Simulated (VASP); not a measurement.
A run of VASP 6.6.1:

Contents of INCAR:

```
  PREC = Accurate
  ENCUT = 520
  EDIFF = 1E-7
  ISMEAR = -1
  SIGMA = 0.05
  LREAL = False
  LASPH = True
  NELM = 100
  ALGO = Fast
  ISIF = 2
  LWAVE = False
  LCHARG = False
  GGA = PE
  NBANDS = 38
```

Contents of KPOINTS:

```
regular mesh
0
Gamma
  2 4 2
```

POSCAR

```
Cs2AgF4
1.0
    7.8275080000      0.0000000000      0.0000000000
    1.3493510000      4.2640750000      0.0000000000
    0.0000000000      0.0000000000     12.0802750000
F Cs Ag
4 2 1
Direct
    0.8694989870      0.0466889067      0.3326887012
    0.3908589736      0.7316163529      0.2161060903
    0.1229978260      0.4554600939      0.2694480879
    0.0447734918      0.9619603314      0.0890122948
    0.2913033662      0.3350088823      0.0382864628
    0.7896689083      0.6080866307      0.1403959761
    0.1316480005      0.9069924896      0.2861843791
```

Potentials or basis: VASP PAW PBE potentials, release 64 (F, Cs_sv, Ag).

Run with:

```sh
$ cat potpaw_PBE.64/F/POTCAR potpaw_PBE.64/Cs_sv/POTCAR potpaw_PBE.64/Ag/POTCAR > POTCAR
$ mpirun -np 1 vasp_std > vasp.out
```

Hardware: 1 thread of Intel(R) Xeon(R) Platinum 8488C (Sapphire Rapids), on a shared host.

Task: Estimate the wall time of this run.

Result: Run time: 4.7 min on 1 thread of Intel(R) Xeon(R) Platinum 8488C (Sapphire Rapids), with other jobs on the host, peak memory 0.56 GiB. Counts: scf iterations 27, k points 12.
